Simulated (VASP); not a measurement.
# 1T-PdTe2 monolayer and its bilayer, part 6 of 6

What are the lattice, gap and band positions of 1T-PdTe2 monolayer, and what does a second sheet change?

VASP 6.6.1, plane waves and PAW; the level of theory is named at each step.

So far. Step 12 (A rigid stacking): Energy at zero smearing: -11.30582 eV. Step 13 (Relaxing the bilayer): The run ended after 23 ionic steps, 0.083 eV below its first step, once the forces on the free atoms met EDIFFG = -0.004.

**14. Levels and bands of the bilayer**

Level of this step: optB86b-vdW; plane waves and PAW (Pd, Te) (VASP).

The same static run as for one sheet shows what the neighbour does to the levels.

INCAR

```
SYSTEM = Te2Pd
PREC = Normal
ENCUT = 350
EDIFF = 1E-06
NELM = 120
ISMEAR = 0
SIGMA = 0.03
LREAL = .FALSE.
ALGO = Fast
GGA = MK
AGGAC = 0
LUSE_VDW = .TRUE.
PARAM1 = 0.1234
PARAM2 = 1
LASPH = .TRUE.
NBANDS = 28
LORBIT = 11
LWAVE = .FALSE.
LCHARG = .FALSE.
KPAR = 4
IDIPOL = 3
LDIPOL = .TRUE.
DIPOL = 0.5 0.5 0.5
LVHAR = .TRUE.
LVACPOTAV = .TRUE.
NEDOS = 1500
```

POSCAR

```
Te2Pd
1.0
    3.9694451875      0.0000000000      0.0000000000
   -1.9847225937      3.4376403713      0.0000000000
    0.0000000000      0.0000000000     25.7258179120
Pd Te
2 4
Direct
    0.0000000000      0.0000000000      0.3932883766
    0.3333333300      0.6666666700      0.6067322847
    0.3333333300      0.6666666700      0.3376937063
    0.6666666700      0.3333333300      0.4485239759
    0.0000000000      0.0000000000      0.5516825384
    0.6666666700      0.3333333300      0.6620791181
```

KPOINTS

```
Automatic mesh
0
Gamma
9 9 1
0 0 0
```

KPOINTS_OPT

```
Line mode
14
Line-mode
Reciprocal
  0.00000000   0.00000000   0.00000000 GAMMA
  0.50000000   0.00000000   0.00000000 M

  0.50000000   0.00000000   0.00000000 M
  0.33333333   0.33333333   0.00000000 K

  0.33333333   0.33333333   0.00000000 K
  0.00000000   0.00000000   0.00000000 GAMMA
```

Potentials, in the order of the species: Pd and Te (PBE family, release 64).

On the command line:

```console
> mpirun -np 4 vasp_std
```

Log:

```text
[... set-up lines as in an earlier step ...]
 entering main loop
       N       E                     dE             d eps       ncg     rms          rms(c)
DAV:   1     0.265247870885E+03    0.26525E+03   -0.13141E+04   672   0.895E+02
DAV:   2     0.957194034286E+01   -0.25568E+03   -0.24746E+03   928   0.194E+02
DAV:   3    -0.113323550107E+02   -0.20904E+02   -0.20457E+02   780   0.603E+01
DAV:   4    -0.119917296068E+02   -0.65937E+00   -0.65657E+00   884   0.114E+01
DAV:   5    -0.120052598083E+02   -0.13530E-01   -0.13518E-01   884   0.179E+00    0.146E+01
RMM:   6    -0.117059757594E+02    0.29928E+00   -0.33073E+00   683   0.101E+01    0.948E+00
RMM:   7    -0.116763563564E+02    0.29619E-01   -0.20103E+00   690   0.730E+00    0.516E+00
RMM:   8    -0.117020057063E+02   -0.25649E-01   -0.83701E-01   726   0.539E+00    0.273E+00
RMM:   9    -0.113962180444E+02    0.30579E+00   -0.86291E-02   736   0.126E+00    0.508E-01
RMM:  10    -0.113927731443E+02    0.34449E-02   -0.99350E-03   780   0.466E-01    0.343E-01
RMM:  11    -0.113926806497E+02    0.92495E-04   -0.50895E-03   753   0.338E-01    0.148E-01
RMM:  12    -0.113920703373E+02    0.61031E-03   -0.12120E-03   756   0.164E-01    0.514E-02
RMM:  13    -0.113919082703E+02    0.16207E-03   -0.31642E-04   813   0.900E-02    0.254E-02
RMM:  14    -0.113918237658E+02    0.84505E-04   -0.82088E-05   823   0.373E-02    0.163E-02
RMM:  15    -0.113917685857E+02    0.55180E-04   -0.29025E-05   773   0.205E-02    0.711E-03
RMM:  16    -0.113917661567E+02    0.24290E-05   -0.76084E-06   621   0.104E-02    0.447E-03
RMM:  17    -0.113917865864E+02   -0.20430E-04   -0.36121E-06   534   0.816E-03    0.242E-03
RMM:  18    -0.113918382310E+02   -0.51645E-04   -0.45633E-06   561   0.813E-03    0.120E-03
RMM:  19    -0.113918849980E+02   -0.46767E-04   -0.93269E-06   591   0.935E-03    0.756E-04
RMM:  20    -0.113918985260E+02   -0.13528E-04   -0.53422E-06   557   0.690E-03    0.492E-04
RMM:  21    -0.113918992418E+02   -0.71578E-06   -0.30211E-07   383   0.244E-03
 [... a notice as in an earlier step ...]

   1 F= -.11391899E+02 E0= -.11389855E+02  d E =-.408935E-02
 Start KPOINTS_OPT (optional k-point list driver)
k-point batch [1-12\42]
       N       E                     dE             ncg
DAV:   1     0.120596729909E+04   -0.34106E+04      672
DAV:   2    -0.182723246121E+04   -0.30332E+04      884
DAV:   3    -0.211312309757E+04   -0.28589E+03      824
DAV:   4    -0.212465350342E+04   -0.11530E+02      872
DAV:   5    -0.212493507228E+04   -0.28157E+00      924
DAV:   6    -0.212494202913E+04   -0.69569E-02      908
DAV:   7    -0.212494234117E+04   -0.31203E-03      944
DAV:   8    -0.212494235785E+04   -0.16685E-04      900
DAV:   9    -0.212494235834E+04   -0.48368E-06      528
[...]
k-point batch [37-42\42]
       N       E                     dE             ncg
DAV:   1     0.582433647153E+04   -0.14448E+03      336
DAV:   2     0.432541990062E+04   -0.14989E+04      424
DAV:   3     0.417939500417E+04   -0.14602E+03      424
DAV:   4     0.417353080690E+04   -0.58642E+01      416
DAV:   5     0.417337175413E+04   -0.15905E+00      460
DAV:   6     0.417336734054E+04   -0.44136E-02      428
DAV:   7     0.417336710232E+04   -0.23822E-03      468
DAV:   8     0.417336708992E+04   -0.12404E-04      432
DAV:   9     0.417336708935E+04   -0.56846E-06      296
```

Run time: 60 s. Hardware: 4 MPI ranks of Intel Xeon 6975P-C (Granite Rapids), shared host; peak memory 1.8 GiB.

From OUTCAR (step 14):

```text
   NELECT =      44.0000    total number of electrons

 dipolmoment           0.000000      0.000000     -0.000510 electrons x Angstroem

 E-fermi :   0.6286

 k-point     1 :       0.0000    0.0000    0.0000
  band No.  band energies     occupation
    ...
     15      -1.8179      2.00000
     16      -1.2978      2.00000
     17      -0.7176      2.00000
     18       0.3061      2.00000
     19       0.3061      2.00000
     20       0.7131      0.00007
     21       0.7131      0.00007
     22       1.1233      0.00000
     23       2.0615      0.00000
     24       2.0615      0.00000
    ...

Total vdW correction in eV:      9.1514663

  Total        0.2000039      0.2000039     -0.1913731      0.0000000     -0.0000000     -0.0000000
  in kB        0.9128293      0.9128293     -0.8734379      0.0000000     -0.0000000     -0.0000000
  external PRESSURE =       0.3174069 kB  Pullay stress =       0.0000000 kB

 POSITION                                       TOTAL-FORCE (eV/Angst)
 -----------------------------------------------------------------------------------
      0.00000      0.00000     10.11767         0.000000      0.000000     -0.001213
     -0.00000      2.29176     15.60868         0.000000     -0.000000      0.002934
     -0.00000      2.29176      8.68745        -0.000000      0.000000     -0.001038
      1.98472      1.14588     11.53865        -0.000000      0.000000     -0.000710
      0.00000      0.00000     14.19248         0.000000      0.000000     -0.000081
      1.98472      1.14588     17.03253         0.000000      0.000000      0.000107
 -----------------------------------------------------------------------------------
    total drift:                                0.000004     -0.000000     -0.000882

  FREE ENERGIE OF THE ION-ELECTRON SYSTEM (eV)
  ---------------------------------------------------
  free  energy   TOTEN  =       -11.3918992418 eV

  energy  without entropy=      -11.3878098885  energy(sigma->0) =      -11.38985457

Total vdW correction in eV:      9.1514884

 vacuum level on the upper side and lower side of the slab         5.361         5.368

[... 8 parts as in an earlier step ...]

[... 9 further parts left out ...]
```

Numbers from this step:

```
electronic cycles                          : 21
Fermi energy                               : 0.6286 eV
dipole moment                              : 0, 0, -5.10e-4 e·Å
vacuum levels                              : 5.361, 5.368 eV
work functions of the upper and lower face : 4.732, 4.739 eV
```

The electronic bands at the labelled points (eV, zero at the Fermi level; # counts the bands kept):

| point | #15 | #16 | #17 | #18 | #19 | #20 | #21 | #22 |
| --- | --- | --- | --- | --- | --- | --- | --- | --- |
| Γ | -0.32 | 0.08 | 0.08 | 0.49 | 1.43 | 1.43 | 1.77 | 1.77 |
| 0.46 of the way | -1.07 | -0.84 | -0.59 | -0.55 | 0.05 | 1.05 | 1.26 | 1.66 |
| M | -2.33 | -2.04 | -1.84 | -1.58 | 0.84 | 0.91 | 1.17 | 1.73 |
| 0.54 of the way | -2.09 | -2.04 | -1.74 | -1.61 | 0.17 | 0.51 | 0.90 | 1.34 |
| K | -2.37 | -1.97 | -1.82 | -1.76 | -0.04 | 0.40 | 0.47 | 1.24 |
| 0.54 of the way | -1.49 | -1.27 | -0.62 | -0.45 | 0.29 | 0.60 | 0.86 | 1.60 |
| Γ | -0.32 | 0.08 | 0.08 | 0.49 | 1.43 | 1.43 | 1.77 | 1.77 |

Of the projections kept (Pd, Te), the largest for each band there; the rest of the weight can lie on other orbitals:

| point | #15 | #16 | #17 | #18 | #19 | #20 | #21 | #22 |
| --- | --- | --- | --- | --- | --- | --- | --- | --- |
| Γ | Te 0.89 | Te 0.89 | Te 0.89 | Te 0.92 | Te 0.63 | Te 0.63 | Te 0.63 | Te 0.63 |
| M | Te 0.79 | Te 0.79 | Te 0.79 | Te 0.79 | Te 0.52 | Te 0.60 | Te 0.59 | Te 0.65 |
| K | Pd 0.81 | Pd 0.67 | Pd 0.65 | Pd 0.58 | Pd 0.51 | Te 0.57 | Te 0.58 | Te 0.66 |
| Γ | Te 0.89 | Te 0.89 | Te 0.89 | Te 0.92 | Te 0.63 | Te 0.63 | Te 0.63 | Te 0.63 |

The planar average of the electrostatic potential oscillates, so the rows of the table below give means over windows of 1 Å about each position, cut where the curve ends. Its maxima inside the range that stand out by 2 % of the span (Å: eV): 9.5: -7.60, 10.6: -7.85, 12.9: 1.86, 15.1: -7.94, 16.2: -7.73. Its minima: 8.7: -14.0, 10.1: -9.55, 11.5: -14.2, 14.3: -14.2, 15.7: -9.59, 17.0: -14.1.

Zero at the Fermi level. Planar average of the electrostatic potential against height; means over each step:

| height (Å) | planar average of the electrostatic potential (eV) |
| --- | --- |
| 0 | 4.74 |
| 1 | 4.74 |
| 2 | 4.74 |
| 3 | 4.74 |
| 4 | 4.74 |
| 5 | 4.74 |
| 6 | 4.68 |
| 7 | 4.01 |
| 8 | -4.35 |
| 9 | -11.6 |
| 10 | -8.78 |
| 11 | -10.4 |
| 12 | -8.20 |
| 13 | 0.576 |
| 14 | -11.4 |
| 15 | -9.26 |
| 16 | -8.75 |
| 17 | -12.3 |
| 18 | -0.373 |
| 19 | 4.38 |
| 20 | 4.71 |
| 21 | 4.73 |
| 22 | 4.73 |
| 23 | 4.73 |
| 24 | 4.73 |
| 25 | 4.73 |

Density of states in the PAW spheres, an atom over height of the layer and energy from the Fermi level.

Ten even steps from '0' (0.00 states/eV) to '9' (3.50 states/eV), each cell a mean:
```
121111
010000
000000
000000
111111
121121
131131
030020
060060
080080
080080
190091
151151
191181
040040
021130
000000
000000
000000
000000
000000
000000
```
Columns: height of the layer (Å) from 8.7 to 17 (not evenly spaced); rows upwards: energy from the Fermi level (eV) from -7.9 to 0.5.

The map of layer states is cut here 0.5 eV above the Fermi level, so it leaves out the states above that.

The vacuum level lies 4.73 eV above the Fermi level at the upper face; both faces agree, as the slab has next to no dipole.

The program found no field-free point at its default tolerance, but its printed level agrees with the flat part of the planar average.

On this mesh the fine structure of the density of states is sampling noise, and high empty states may be cut by the number of bands.

**15. Putting the energies together**

This step: monolayer and bilayer, optB86b-vdW; plane waves and PAW (VASP 6.6.1).

No new run; the numbers come from the runs before.

Numbers from this step:

| Quantity | Value |
| --- | --- |
| polarisability per area of the slab or monolayer | 0.4494 Å |
| gap with spin orbit | 0 eV |
| binding energy | -38.56 meV/Å² |
| interlayer gap | 2.654 Å |
| bilayer gap | 0 eV |
| bilayer level below vacuum | 4.732 eV |
| lattice a | 3.969 Å |
| lattice b | 3.969 Å |
| thickness | 2.813 Å |
| monolayer gap | 0.1339 eV |
| ionisation potential at the upper face | 4.662 eV |

VASP counts both for electrons: a positive EFIELD is a field along -c, and a positive dipole, in electrons times A, points along -c. Field, by row:

| EFIELD (eV/Å) | dipole along z of the monolayer (e Å) | energy change of the monolayer (eV) |
| --- | --- | --- |
| -0.1 | -0.04259 | -0.002134 |
| 0 | 0 | 0 |
| 0.1 | 0.04259 | -0.002134 |

Rigid sheets, 3.1 Å apart. Stackings, by row:

| stacking | energy above the lowest (meV/Å²) |
| --- | --- |
| turned by 180 degrees, shift 0.33 0.67 | 0 |
| same orientation, shift 0.00 0.00 | 1.847 |
| same orientation, shift 0.67 0.33 | 3.423 |
| same orientation, shift 0.33 0.67 | 5.819 |
| turned by 180 degrees, shift 0.00 0.00 | 14.01 |

The polarisability is the slope of the dipole against the field, as a volume for each unit of area.

**16. Outcome**

```
lattice a                                        : 3.97 Å
monolayer gap                                    : 0.134 eV
gap with spin orbit                              : 0 eV
binding energy                                   : -38.6 meV/Å²
interlayer gap                                   : 2.65 Å
bilayer gap                                      : 0 eV
polarisability per area of the slab or monolayer : 0.449 Å
```

In words: The monolayer relaxes to a = 3.969 Å and has a gap of 0.13 eV (0.00 eV with spin-orbit coupling). The ionisation potential is 4.66 eV at both faces. Of 5 rigid stackings the lowest has the upper sheet turned by 180 degrees and shifted by (0.33, 0.67) in cell vectors, and the highest lies 14.0 meV/Å² above it. Relaxed, the sheets lie 2.65 Å apart and bind by 38.6 meV/Å². The next stacking lies close, and only the lowest was relaxed, so the order could change. The second sheet narrows the gap, to 0.00 eV. All runs are without spin polarisation. The bilayer keeps the monolayer's lattice, and only high-symmetry stackings were tried. Semilocal gaps are too small. Levels against the vacuum, binding and the bilayer's gap are without spin-orbit coupling.

[Lines on the potential files, build, host, timing and source positions are cut from VASP's logs without a mark.]

[Logs are printed without paths, hosts, clocks, repeated set-up lines and the standing remarks that a program may print on its own settings, such as how far it seeks lower states.]

[Hosts, paths, dates, database ids (printed as entryN), source tags and the programs' standing remarks are cut or masked in the printed files.]

[Runs that stopped without an error message from VASP are left out.]

[In band tables of VASP the shares of atoms and orbitals are scaled to a sum of 1 inside the atoms' spheres.]
